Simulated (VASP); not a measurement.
# Antimonene and its bilayer, part 2 of 8

What are the lattice, gap and band positions of antimonene, and what does a second sheet change?

VASP 6.6.1, plane waves and PAW; the level of theory is named at each step.

So far: The starting structure; Relaxing the monolayer.

### 2. Relaxing the monolayer (continued)

Level of this step: r2SCAN with rVV10; plane waves and PAW (Sb) (VASP).

Relaxation path:

```
step  energy less that of the first step (eV)  largest force (eV/Å)  pressure (GPa)  volume (Å³)
   1                                   0.0000                0.2087           -0.25       323.41
   2                                  -0.0068                0.1046            0.06       316.06
   3                                  -0.0071                0.0475            0.00       317.34
   4                                  -0.0071                0.0416            0.00       317.46
   5                                  -0.0072                0.0223           -0.01       317.03
   6                                  -0.0073                0.0109           -0.01       316.34
```

```
cell as run  before  after  change
      a (Å)   4.120  4.075  -1.1 %
      b (Å)   4.120  4.075  -1.1 %
```

The relaxed structure:

```cif
data_structure
_symmetry_space_group_name_H-M 'P 1'
_symmetry_Int_Tables_number 1
_cell_length_a 4.0747
_cell_length_b 4.0747
_cell_length_c 22.0000
_cell_angle_alpha 90.000
_cell_angle_beta 90.000
_cell_angle_gamma 120.000
_cell_volume 316.34
loop_
_atom_site_label
_atom_site_type_symbol
_atom_site_fract_x
_atom_site_fract_y
_atom_site_fract_z
_atom_site_occupancy
Sb1 Sb 0.33333 0.66667 0.46284 1
Sb2 Sb 0.66667 0.33333 0.53716 1
```

Numbers from this step:

```
electronic cycles              : 46
electrons                      : 10
free energy (TOTEN)            : -50.6939 eV
Fermi energy                   : -2.683 eV
metallic                       : no
dipole moment                  : 0, 0, 0 e·Å
gap on the k-mesh              : 1.479 eV
least direct gap on the k-mesh : 2.030 eV
```

The run ended after 6 ionic steps, 0.007 eV below its first step, once forces and stress met EDIFFG = -0.015.

### 3. A second relaxation

The plane waves were chosen for the start cell, so the relaxation is repeated from its end.

The input, INCAR:

```
SYSTEM = Sb
PREC = Normal
ENCUT = 350
EDIFF = 1E-06
NELM = 120
ISMEAR = 0
SIGMA = 0.03
LREAL = .FALSE.
ALGO = Normal
METAGGA = R2SCAN
LUSE_VDW = .TRUE.
IVDW_NL = 2
BPARAM = 11.95
CPARAM = 0.0093
LASPH = .TRUE.
NBANDS = 11
LORBIT = 11
LWAVE = .FALSE.
LCHARG = .FALSE.
KPAR = 4
IBRION = 2
NSW = 30
ISIF = 3
EDIFFG = -0.015
POTIM = 0.4
IDIPOL = 3
LDIPOL = .TRUE.
DIPOL = 0.5 0.5 0.5
LATTICE_CONSTRAINTS = .TRUE. .TRUE. .FALSE.
```

The input, POSCAR:

```
Sb
1.0
    4.0747230263      0.0000000000      0.0000000000
   -2.0373615131      3.5288136542      0.0000000000
    0.0000000000      0.0000000000     22.0000000000
Sb
2
Direct
    0.3333333333      0.6666666667      0.4628440589
    0.6666666667      0.3333333333      0.5371559411
```

The input, KPOINTS:

```
Automatic mesh
0
Gamma
9 9 1
0 0 0
```

Potentials, in the order of the species: Sb (PBE family, release 64).

Started as:

```console
$ mpirun -np 4 vasp_std
```

What it wrote:

```text
[banner, memory and clock lines left out]
running    4 mpi-ranks, on    1 nodes
 distrk:  each k-point on    1 cores,    4 groups
 distr:  one band on    1 cores,    1 groups

 POSCAR found type information on POSCAR Sb
 POSCAR found :  1 types and       2 ions
 [... a notice as in an earlier step ...]

 [... a notice as in an earlier step ...]

 LDA part: xc-table for (None), standard interpolation
 POSCAR, INCAR and KPOINTS ok, starting setup
 FFT: planning ... GRIDC
 FFT: planning ... GRID_SOFT
 FFT: planning ... GRID
 WAVECAR not read
 entering main loop
       N       E                     dE             d eps       ncg     rms          rms(c)
Total rVV10 correction in eV:      0.5179288    18.5834244
Total rVV10 correction in eV:      0.5179288    18.5834244
Total rVV10 correction in eV:      0.5179288    18.5834244
Total rVV10 correction in eV:      0.5179288    18.5834244
DAV:   1     0.133009373030E+01    0.13301E+01   -0.22241E+03   264   0.415E+02
DAV:   2    -0.481856255108E+02   -0.49516E+02   -0.46346E+02   412   0.862E+01
DAV:   3    -0.518896213978E+02   -0.37040E+01   -0.36843E+01   366   0.294E+01
DAV:   4    -0.519597373960E+02   -0.70116E-01   -0.70105E-01   300   0.490E+00
DAV:   5    -0.519623850207E+02   -0.26476E-02   -0.26476E-02   390   0.108E+00    0.270E+00
Total rVV10 correction in eV:      0.5198893    18.5840292
Total rVV10 correction in eV:      0.5198893    18.5840292
Total rVV10 correction in eV:      0.5198893    18.5840292
Total rVV10 correction in eV:      0.5198893    18.5840292
DAV:   6    -0.506843759130E+02    0.12780E+01   -0.21743E-01   297   0.298E+00    0.199E+00
Total rVV10 correction in eV:      0.5290525    18.5851466
Total rVV10 correction in eV:      0.5290525    18.5851466
Total rVV10 correction in eV:      0.5290525    18.5851466
Total rVV10 correction in eV:      0.5290525    18.5851466
DAV:   7    -0.506907536028E+02   -0.63777E-02   -0.70625E-02   321   0.164E+00    0.666E-01
Total rVV10 correction in eV:      0.5265786    18.5847888
Total rVV10 correction in eV:      0.5265786    18.5847888
Total rVV10 correction in eV:      0.5265786    18.5847888
Total rVV10 correction in eV:      0.5265786    18.5847888
DAV:   8    -0.506910357663E+02   -0.28216E-03   -0.73321E-03   290   0.525E-01    0.119E-01
Total rVV10 correction in eV:      0.5278148    18.5848672
Total rVV10 correction in eV:      0.5278148    18.5848672
Total rVV10 correction in eV:      0.5278148    18.5848672
Total rVV10 correction in eV:      0.5278148    18.5848672
DAV:   9    -0.506919295923E+02   -0.89383E-03   -0.11840E-03   309   0.221E-01    0.320E-02
Total rVV10 correction in eV:      0.5281000    18.5848071
Total rVV10 correction in eV:      0.5281000    18.5848071
Total rVV10 correction in eV:      0.5281000    18.5848071
Total rVV10 correction in eV:      0.5281000    18.5848071
DAV:  10    -0.506921385072E+02   -0.20891E-03   -0.92514E-05   348   0.632E-02    0.243E-02
Total rVV10 correction in eV:      0.5290959    18.5844787
Total rVV10 correction in eV:      0.5290959    18.5844787
Total rVV10 correction in eV:      0.5290959    18.5844787
Total rVV10 correction in eV:      0.5290959    18.5844787
DAV:  11    -0.506929216887E+02   -0.78318E-03   -0.63210E-04   287   0.142E-01    0.124E-02
Total rVV10 correction in eV:      0.5291425    18.5843961
Total rVV10 correction in eV:      0.5291425    18.5843961
Total rVV10 correction in eV:      0.5291425    18.5843961
Total rVV10 correction in eV:      0.5291425    18.5843961
DAV:  12    -0.506929793155E+02   -0.57627E-04   -0.87130E-06   332   0.191E-02    0.116E-02
Total rVV10 correction in eV:      0.5295765    18.5838452
Total rVV10 correction in eV:      0.5295765    18.5838452
Total rVV10 correction in eV:      0.5295765    18.5838452
Total rVV10 correction in eV:      0.5295765    18.5838452
DAV:  13    -0.506934450414E+02   -0.46573E-03   -0.19068E-04   273   0.817E-02    0.876E-03
Total rVV10 correction in eV:      0.5296084    18.5838036
Total rVV10 correction in eV:      0.5296084    18.5838036
Total rVV10 correction in eV:      0.5296084    18.5838036
Total rVV10 correction in eV:      0.5296084    18.5838036
DAV:  14    -0.506934760724E+02   -0.31031E-04   -0.30573E-06   341   0.119E-02    0.281E-03
Total rVV10 correction in eV:      0.5296907    18.5835495
Total rVV10 correction in eV:      0.5296907    18.5835495
Total rVV10 correction in eV:      0.5296907    18.5835495
Total rVV10 correction in eV:      0.5296907    18.5835495
DAV:  15    -0.506936344079E+02   -0.15834E-03   -0.60046E-05   270   0.383E-02    0.100E-03
Total rVV10 correction in eV:      0.5297098    18.5834777
Total rVV10 correction in eV:      0.5297098    18.5834777
Total rVV10 correction in eV:      0.5297098    18.5834777
Total rVV10 correction in eV:      0.5297098    18.5834777
DAV:  16    -0.506936659999E+02   -0.31592E-04   -0.14916E-05   275   0.187E-02    0.528E-04
Total rVV10 correction in eV:      0.5297167    18.5834362
Total rVV10 correction in eV:      0.5297167    18.5834362
Total rVV10 correction in eV:      0.5297167    18.5834362
Total rVV10 correction in eV:      0.5297167    18.5834362
DAV:  17    -0.506936796979E+02   -0.13698E-04   -0.46932E-06   314   0.107E-02    0.214E-04
Total rVV10 correction in eV:      0.5297161    18.5834208
Total rVV10 correction in eV:      0.5297161    18.5834208
Total rVV10 correction in eV:      0.5297161    18.5834208
Total rVV10 correction in eV:      0.5297161    18.5834208
DAV:  18    -0.506936849068E+02   -0.52089E-05   -0.93250E-07   295   0.577E-03    0.325E-04
Total rVV10 correction in eV:      0.5297152    18.5834184
Total rVV10 correction in eV:      0.5297152    18.5834184
Total rVV10 correction in eV:      0.5297152    18.5834184
Total rVV10 correction in eV:      0.5297152    18.5834184
DAV:  19    -0.506936854580E+02   -0.55119E-06   -0.12380E-07   286   0.290E-03
Total rVV10 correction in eV:      0.5297148    18.5834196
Total rVV10 correction in eV:      0.5297148    18.5834196
Total rVV10 correction in eV:      0.5297148    18.5834196
Total rVV10 correction in eV:      0.5297148    18.5834196
Total rVV10 correction in eV:      0.5297151    18.5834186
Total rVV10 correction in eV:      0.5297151    18.5834186
Total rVV10 correction in eV:      0.5297151    18.5834186
Total rVV10 correction in eV:      0.5297151    18.5834186
   1 F= -.50693685E+02 E0= -.50693685E+02  d E =-.506937E+02
 curvature:   0.00 expect dE= 0.000E+00 dE for cont linesearch  0.000E+00
 trial: gam= 0.00000 g(F)=  0.964E-05 g(S)=  0.197E-05 ort = 0.000E+00 (trialstep = 0.100E+01)
 search vector abs. value=  0.116E-04
 reached required accuracy - stopping structural energy minimisation
```

Elapsed: 72 s, on 4 MPI ranks of Intel Xeon Platinum 8559C (Emerald Rapids), shared host; peak memory 1.4 GiB.

Parts of OUTCAR (step 3):

```text
  LATTYP: Found a hexagonal cell.
 ALAT       =     4.0747230263
 C/A-ratio  =     5.3991399803

The static configuration has the point symmetry D_3d.

 Found     12 irreducible k-points:

   ENCUT  =  350.0 eV  25.72 Ry    5.07 a.u.   6.22  6.22 33.56*2*pi/ulx,y,z

   NELECT =      10.0000    total number of electrons

 E-fermi :  -2.6792

 k-point     1 :       0.0000    0.0000    0.0000
  band No.  band energies     occupation
      1     -14.7896      2.00000
      2      -9.3443      2.00000
      3      -3.5376      2.00000
      4      -2.8616      2.00000
      5      -2.8616      2.00000
      6      -0.8317      0.00000
      7       0.1576      0.00000
      8       0.1576      0.00000
      9       1.9506      0.00000
     10       2.1429      0.00000
    ...

 k-point     2 :       0.1111    0.0000    0.0000
  band No.  band energies     occupation
      1     -14.6465      2.00000
      2      -9.3296      2.00000
      3      -4.0007      2.00000
      4      -3.4782      2.00000
      5      -3.1726      2.00000
      6      -0.4783      0.00000
      7       0.3894      0.00000
      8       0.4552      0.00000
      9       2.1296      0.00000
     10       2.2896      0.00000
    ...

  Total       -0.0071504     -0.0071504     -0.0316427     -0.0000000      0.0000000      0.0000000
  in kB       -0.0362151     -0.0362151     -0.1602634     -0.0000000      0.0000000      0.0000000
  external PRESSURE =      -0.0775645 kB  Pullay stress =       0.0000000 kB

 POSITION                                       TOTAL-FORCE (eV/Angst)
 -----------------------------------------------------------------------------------
     -0.00000      2.35254     10.18257         0.000000      0.000000      0.011177
      2.03736      1.17627     11.81743        -0.000000     -0.000000     -0.011177
 -----------------------------------------------------------------------------------
    total drift:                                0.000000      0.000000      0.000000

  FREE ENERGIE OF THE ION-ELECTRON SYSTEM (eV)
  ---------------------------------------------------
  free  energy   TOTEN  =       -50.6936854580 eV

  energy  without entropy=      -50.6936854580  energy(sigma->0) =      -50.69368546

 vacuum level on the upper side and lower side of the slab         2.290         2.290

 total charge
# of ion       s       p       d       tot
------------------------------------------
    1        1.187   1.180   0.029   2.397
    2        1.187   1.180   0.029   2.397
--------------------------------------------------
tot          2.375   2.361   0.058   4.794

[... 7 parts as in an earlier step ...]

[... 6 further parts left out ...]
```

CONTCAR:

```
Sb
   1.00000000000000
     4.0747230263000001    0.0000000000000000    0.0000000000000000
    -2.0373615131000000    3.5288136541999999    0.0000000000000000
     0.0000000000000000    0.0000000000000000   22.0000000000000000
  Sb
     2
Direct
     0.3333333332999970    0.6666666667000030    0.4628440589000036
     0.6666666667000030    0.3333333332999970    0.5371559410999964
```

Little changed from the start: no atom moved by 0.005 Å and no cell edge by 0.1 %.

This step gave:

```
electronic cycles   : 19
free energy (TOTEN) : -50.6937 eV
Fermi energy        : -2.679 eV
```

The start already met the threshold, so nothing moved.

(Part 2 of 8 ends here.)

[Lines on the potential files, build, host, timing and source positions are cut from VASP's logs without a mark.]

[Logs are printed without paths, hosts, clocks, repeated set-up lines and the standing remarks that a program may print on its own settings, such as how far it seeks lower states.]

[Hosts, paths, dates, database ids (printed as entryN), source tags and the programs' standing remarks are cut or masked in the printed files.]

[Runs that stopped without an error message from VASP are left out.]

[In band tables of VASP the shares of atoms and orbitals are scaled to a sum of 1 inside the atoms' spheres.]
